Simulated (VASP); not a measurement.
# LaN (F-43m) in VASP: a series of runs

LaN is run at these levels: PBE, PBEsol; tasks: single point.

Program: VASP 6.6.1. These are calculated values, not measurements. Logs are shortened: lines on timing, memory, paths and dates and some standing lists are left out, and cuts for length are marked.

### Step 1. The cell of the first run

The structure is cubic, space group F-43m (No. 216). The conventional cell has a = 5.605 Å, b = 5.605 Å, c = 5.605 Å, α = 90.00°, β = 90.00°, γ = 90.00°. La (site symmetry -43m) has 4 N at 2.43 Å within 3.2 Å. N (site symmetry -43m) has 4 La at 2.43 Å within 3.2 Å.

### Step 2. Single point, PBE, non-collinear spin, zero start, spin-orbit coupling

File INCAR:

```
SYSTEM = LaN
  ALGO = Normal
  EDIFF = 1E-6
  ENCUT = 600
  GGA = PE
  GGA_COMPAT = .FALSE.
  ISIF = 2
  ISMEAR = -1
  LASPH = .TRUE.
  LCHARG = .TRUE.
  LMAXMIX = 6
  LNONCOLLINEAR = .TRUE.
  LORBIT = 11
  LORBMOM = .TRUE.
  LREAL = .FALSE.
  LSORBIT = .TRUE.
  LVHAR = .TRUE.
  LWAVE = .FALSE.
  MAGMOM = 0 0 0 0 0 0
  NBANDS = 28
  NELM = 200
  PREC = Accurate
  SIGMA = 0.02
```

File KPOINTS:

```
k-points
0
G
  6 6 6
  0 0 0
```

File POSCAR:

```
LaN
1.0
    0.0000000000      2.8023844612      2.8023844612
    2.8023844612      0.0000000000      2.8023844612
    2.8023844612      2.8023844612      0.0000000000
La N
1 1
Direct
    0.0000000000      0.0000000000      0.0000000000
    0.2500000000      0.2500000000      0.2500000000
```

Potentials or basis: VASP PAW PBE potentials, release 64 (La, N).

On the command line:

```
$ cat potpaw_PBE.64/La/POTCAR potpaw_PBE.64/N/POTCAR > POTCAR
$ mpirun -np 1 vasp_ncl > vasp.out
```

OUTCAR:

```text
SYSTEM = LaN
   EDIFF = 1E-6
   ENCUT = 600
   GGA = PE
   ISIF = 2
   ISMEAR = -1
   LASPH = .TRUE.
   LNONCOLLINEAR = .TRUE.
   LORBIT = 11
   LREAL = .FALSE.
   LSORBIT = .TRUE.
   NELM = 200
   PREC = Accurate

 ion  position               nearest neighbor table
   1  0.000  0.000  0.000-   2 2.43   2 2.43   2 2.43   2 2.43
   2  0.250  0.250  0.250-   1 2.43   1 2.43   1 2.43   1 2.43

  LATTYP: Found a face centered cubic cell.
 ALAT       =     5.6047689224

  Lattice vectors:

 A1 = (   0.0000000000,   2.8023844612,   2.8023844612)
 A2 = (   2.8023844612,   0.0000000000,   2.8023844612)
 A3 = (   2.8023844612,   2.8023844612,   0.0000000000)

Analysis of symmetry for initial positions (statically):
=====================================================================
 Subroutine PRICEL returns:
 Original cell was already a primitive cell.

 Routine SETGRP: Setting up the symmetry group for a
 face centered cubic supercell.

 Subroutine GETGRP returns: Found 24 space group operations
 (whereof 24 operations were pure point group operations)
 out of a pool of 48 trial point group operations.

The static configuration has the point symmetry T_d .

Analysis of symmetry for dynamics (positions and initial velocities):
=====================================================================
 Subroutine PRICEL returns:
 Original cell was already a primitive cell.

 Routine SETGRP: Setting up the symmetry group for a
 face centered cubic supercell.

 Subroutine GETGRP returns: Found 24 space group operations
 (whereof 24 operations were pure point group operations)
 out of a pool of 48 trial point group operations.

The dynamic configuration has the point symmetry T_d .

Analysis of structural, dynamic, and magnetic symmetry:
=====================================================================
 Subroutine PRICEL returns:
 Original cell was already a primitive cell.

 Routine SETGRP: Setting up the symmetry group for a
 face centered cubic supercell.

 Subroutine GETGRP returns: Found 24 space group operations
 (whereof 24 operations were pure point group operations)
 out of a pool of 48 trial point group operations.

The overall configuration has the point symmetry T_d .

 Subroutine INISYM returns: Found 24 space group operations
 (whereof 24 operations are pure point group operations),
 and found     1 'primitive' translations

----------------------------------------------------------------------------------------

                                     Primitive cell

  volume of cell :      44.0163

  direct lattice vectors                    reciprocal lattice vectors
     0.000000000  2.802384461  2.802384461    -0.178419488  0.178419488  0.178419488
     2.802384461  0.000000000  2.802384461     0.178419488 -0.178419488  0.178419488
     2.802384461  2.802384461  0.000000000     0.178419488  0.178419488 -0.178419488

  length of vectors
     3.963170112  3.963170112  3.963170112     0.309031618  0.309031618  0.309031618

  position of ions in fractional coordinates (direct lattice)
     0.000000000  0.000000000  0.000000000
     0.250000000  0.250000000  0.250000000

  ion indices of the primitive-cell ions
   primitive index   ion index
                 1           1
                 2           2

----------------------------------------------------------------------------------------

 KPOINTS: k-points

Automatic generation of k-mesh.
 Grid dimensions read from file:
 generate k-points for:    6    6    6

 Generating k-lattice:

  Cartesian coordinates                     Fractional coordinates (reciprocal lattice)
    -0.029736581  0.029736581  0.029736581     0.166666667  0.000000000  0.000000000
     0.029736581 -0.029736581  0.029736581     0.000000000  0.166666667  0.000000000
     0.029736581  0.029736581 -0.029736581     0.000000000  0.000000000  0.166666667

  Length of vectors
     0.051505270  0.051505270  0.051505270

  Shift w.r.t. Gamma in fractional coordinates (k-lattice)
     0.000000000  0.000000000  0.000000000

 Subroutine IBZKPT returns following result:
 ===========================================

 Found     22 irreducible k-points:

 Following reciprocal coordinates:
            Coordinates               Weight
[... 48 lines left out ...]
   POTIM  = 0.5000    time-step for ionic-motion
   TEBEG  =    0.0;   TEEND  =   0.0 temperature during run
   PSTRESS=    0.0 pullay stress
   NELECT =      16.0000    total number of electrons
   NUPDOWN=      -1.0000    fix difference up-down
   EMIN   =  10.00;   EMAX   =-10.00  energy-range for DOS
   EFERMI =   0.00;   METHOD = LEGACY
   ISMEAR =    -1;   SIGMA  =   0.02  broadening in eV -4-tet -1-fermi 0-gaus
   EFERMI_NEDOS =   21; number of points for ismear=-14 and -15
   IALGO  =     38    algorithm
   IMIX   =      4    mixing-type and parameters
     AMIX     =   0.40;   BMIX     =  1.00
     AMIX_MAG =   1.60;   BMIX_MAG =  1.00
  volume/ion in A,a.u.               =      22.01       148.52
  Fermi-wavevector in a.u.,A,eV,Ry     =   1.168361  2.207882 18.572875  1.365068
  Thomas-Fermi vector in A             =   2.304849
   LORBIT       =     11    0 simple, 1 ext, 2 COOP (PROOUT), +10 PAW based schemes
   GGA     = PE    functional components
   LHFCALC =     F    Hartree Fock is set to
   AEXX    =    0.0000 exact exchange contribution
   IVDW    =     0    specifies the selected vdW correction
   LEPSILON=     F    determine dielectric tensor
   LRPA    =     F    only Hartree local field effects (RPA)
  energy-cutoff  :      600.00
  volume of cell :       44.02
 maximum number of plane-waves:      2968
   NGX = 15   NGY = 15   NGZ = 15

 number of electron      16.0000001 magnetization      -0.0000000      0.0000000     -0.0000000

 number of electron      16.0000001 magnetization       0.0000000      0.0000000      0.0000000

 number of electron      16.0000001 magnetization      -0.0000000     -0.0000000     -0.0000000

 number of electron      16.0000001 magnetization       0.0000000     -0.0000000      0.0000000

 Free energy of the ion-electron system (eV)
  ---------------------------------------------------
  ext. energy  EPLUGINS =         0.00000000
  ---------------------------------------------------
  free energy    TOTEN  =       -16.05687904 eV

  energy without entropy =      -16.05687904  energy(sigma->0) =      -16.05687904

 E-fermi :   6.6571     XC(G=0):  -9.5703

 val. band max:        6.1542798830   @ k =   0.5000   0.5000   0.0000
 cond. band min:       7.2641231062   @ k =   0.0000   0.0000   0.0000
 fundamental gap:      1.1098432232
 Fermi energy:         6.6571458430

 k-point     1 :       0.0000    0.0000    0.0000
  band No.  band energies     occupation
      1     -24.8062      1.00000
      2     -24.8062      1.00000
      3      -9.8134      1.00000
      4      -9.8134      1.00000
      5      -7.4337      1.00000
      6      -7.4337      1.00000
[... 671 lines left out ...]
     27      10.3680      0.00000
     28      10.5051      0.00000

------------------------ aborting loop because EDIFF is reached ----------------------------------------

  FORCE on cell =-STRESS in cart. coord.  units (eV):
  Direction    XX          YY          ZZ          XY          YZ          ZX
  --------------------------------------------------------------------------------------
  -------------------------------------------------------------------------------------
  Total        0.0197579      0.0197579      0.0197579      0.0000000      0.0000000     -0.0000000
  in kB        0.7191799      0.7191799      0.7191799      0.0000000      0.0000000     -0.0000000
  external PRESSURE =       0.7191799 kB  Pullay stress =       0.0000000 kB

 VOLUME and BASIS-vectors are now :
 -----------------------------------------------------------------------------
  energy-cutoff  :      600.00
  volume of cell :       44.02
      direct lattice vectors                 reciprocal lattice vectors
     0.000000000  2.802384461  2.802384461    -0.178419488  0.178419488  0.178419488
     2.802384461  0.000000000  2.802384461     0.178419488 -0.178419488  0.178419488
     2.802384461  2.802384461  0.000000000     0.178419488  0.178419488 -0.178419488

 POSITION                                       TOTAL-FORCE (eV/Angst)
 -----------------------------------------------------------------------------------
      0.00000      0.00000      0.00000         0.000000      0.000000      0.000000
      1.40119      1.40119      1.40119        -0.000000     -0.000000     -0.000000
 -----------------------------------------------------------------------------------
    total drift:                               -0.000000     -0.000000     -0.000000

  FREE ENERGIE OF THE ION-ELECTRON SYSTEM (eV)
  ---------------------------------------------------
  free  energy   TOTEN  =       -16.0568790430 eV

  energy  without entropy=      -16.0568790430  energy(sigma->0) =      -16.05687904

 orbital moment (x)

 # of ion     p       d       f       tot
 ------------------------------------------------
  1        -0.000   0.000  -0.000   0.000
  2        -0.000   0.000   0.000  -0.000
 ------------------------------------------------
           -0.000   0.000  -0.000   0.000

 orbital moment (y)

 # of ion     p       d       f       tot
 ------------------------------------------------
  1         0.000   0.000  -0.000   0.000
  2        -0.000   0.000   0.000  -0.000
 ------------------------------------------------
           -0.000   0.000  -0.000   0.000

 orbital moment (z)

 # of ion     p       d       f       tot
 ------------------------------------------------
  1        -0.000  -0.000   0.000  -0.000
  2         0.000   0.000   0.000   0.000
 ------------------------------------------------
            0.000  -0.000   0.000  -0.000

 Spin-Orbit-Coupling matrix elements

 Ion:    1  E_soc:     -0.5947741
 l=   1
     0.0000000    -0.0980120    -0.0980120
    -0.0980120     0.0000000    -0.0980120
    -0.0980120    -0.0980120     0.0000000
 l=   2
     0.0000000    -0.0003564     0.0000000    -0.0003564    -0.0006769
    -0.0003564     0.0000000    -0.0005077    -0.0003564    -0.0001692
     0.0000000    -0.0005077     0.0000000    -0.0005077     0.0000000
    -0.0003564    -0.0003564    -0.0005077     0.0000000    -0.0001692
    -0.0006769    -0.0001692     0.0000000    -0.0001692     0.0000000
 l=   3
     0.0000000    -0.0000143     0.0000000     0.0000000     0.0000000     0.0000001    -0.0000450
    -0.0000143     0.0000000    -0.0000238     0.0000000    -0.0000238    -0.0000381    -0.0000143
     0.0000000    -0.0000238     0.0000000    -0.0000214    -0.0000006    -0.0000243     0.0000000
     0.0000000     0.0000000    -0.0000214     0.0000000    -0.0000214     0.0000000     0.0000000
     0.0000000    -0.0000238    -0.0000006    -0.0000214     0.0000000    -0.0000243     0.0000000
     0.0000001    -0.0000381    -0.0000243     0.0000000    -0.0000243     0.0000000     0.0000001
    -0.0000450    -0.0000143     0.0000000     0.0000000     0.0000000     0.0000001     0.0000000

 Ion:    2  E_soc:     -0.0001986
 l=   1
     0.0000000    -0.0000331    -0.0000331
    -0.0000331     0.0000000    -0.0000331
    -0.0000331    -0.0000331     0.0000000
 l=   2
     0.0000000     0.0000000     0.0000000     0.0000000     0.0000000
     0.0000000     0.0000000     0.0000000     0.0000000     0.0000000
     0.0000000     0.0000000     0.0000000     0.0000000     0.0000000
     0.0000000     0.0000000     0.0000000     0.0000000     0.0000000
     0.0000000     0.0000000     0.0000000     0.0000000     0.0000000
 l=   3
     0.0000000     0.0000000     0.0000000     0.0000000     0.0000000     0.0000000     0.0000000
     0.0000000     0.0000000     0.0000000     0.0000000     0.0000000     0.0000000     0.0000000
     0.0000000     0.0000000     0.0000000     0.0000000     0.0000000     0.0000000     0.0000000
     0.0000000     0.0000000     0.0000000     0.0000000     0.0000000     0.0000000     0.0000000
     0.0000000     0.0000000     0.0000000     0.0000000     0.0000000     0.0000000     0.0000000
     0.0000000     0.0000000     0.0000000     0.0000000     0.0000000     0.0000000     0.0000000
     0.0000000     0.0000000     0.0000000     0.0000000     0.0000000     0.0000000     0.0000000

 total charge

# of ion       s       p       d       f       tot
--------------------------------------------------
    1        2.034   5.638   0.828   0.202   8.703
    2        1.266   2.366   0.000   0.000   3.632
--------------------------------------------------
tot          3.301   8.004   0.828   0.202  12.335

 magnetization (x)

# of ion       s       p       d       f       tot
--------------------------------------------------
    1       -0.000   0.000   0.000  -0.000   0.000
    2        0.000   0.000   0.000   0.000   0.000
--------------------------------------------------
tot          0.000   0.000   0.000  -0.000   0.000

 magnetization (y)

# of ion       s       p       d       f       tot
--------------------------------------------------
    1        0.000   0.000   0.000   0.000   0.000
    2        0.000   0.000   0.000   0.000   0.000
--------------------------------------------------
tot          0.000   0.000   0.000   0.000   0.000

 magnetization (z)

# of ion       s       p       d       f       tot
--------------------------------------------------
    1       -0.000   0.000   0.000  -0.000   0.000
    2        0.000  -0.000   0.000   0.000  -0.000
--------------------------------------------------
tot          0.000   0.000   0.000  -0.000   0.000
```

Run time: 1.8 min. Hardware: 1 thread of Intel Xeon 8481C, shared host; peak memory 0.33 GiB.

What came out:

| Property | Result |
| --- | --- |
| Free energy | -16.0569 eV |
| Pressure | 0.1 GPa |
| Net moment | 0.00 μB per cell |
| Valence electrons inside the program's atomic spheres | La 8.70; N 3.63 |

Moments on the atoms (μB; x, y, z):
```
La  0.00 0.00 0.00
N   0.00 0.00 0.00
```

Caveat: the structure was generated, so it needn't be the stable form of LaN.

### Step 3. Single point, PBE

File INCAR:

```
SYSTEM = LaN
ALGO = Normal
EDIFF = 1E-6
ENCUT = 600
GGA = PE
GGA_COMPAT = .False.
ISIF = 2
ISMEAR = 0
LASPH = .True.
LCHARG = .False.
LMAXMIX = 6
LREAL = .False.
LWAVE = .False.
NBANDS = 15
NELM = 200
PREC = Accurate
SIGMA = 0.01
```

File KPOINTS:

```
k-points
0
Gamma
  6 6 6
  0 0 0
```

POSCAR is that of step 2.

Potentials or basis: VASP PAW PBE potentials, release 64 (La, N).

On the command line:

```
$ cat potpaw_PBE.64/La/POTCAR potpaw_PBE.64/N/POTCAR > POTCAR
$ mpirun -np 1 vasp_std > vasp.out
```

Run time: 14 s. Hardware: 1 thread of Intel Xeon 8481C, shared host; peak memory 0.19 GiB.

Results (log left out):

```
Free energy            : -15.7609 eV
Pressure               : 0.2 GPa
Band gap on the k mesh : 1.19 eV (least direct gap 2.25 eV)
```

Levels at points of the mesh, in eV from the valence-band top:
| k point | band 6 | band 7 | band 8 | band 9 | band 10 | band 11 |
| --- | --- | --- | --- | --- | --- | --- |
| (0.00, 0.00, 0.00) | -1.94 | -1.94 | -1.94 | 1.19 | 3.84 | 3.84 |
| (0.50, 0.00, 0.00) | -1.36 | -1.36 | -0.61 | 2.59 | 3.71 | 3.76 |
| (0.50, 0.50, 0.00) | -2.51 | 0.00 | 0.00 | 2.25 | 3.34 | 3.97 |

Caveat: the structure was generated, so it needn't be the stable form of LaN; spin-orbit coupling is left out, which moves the levels of the heavy elements.

[end of part 1 of 2]
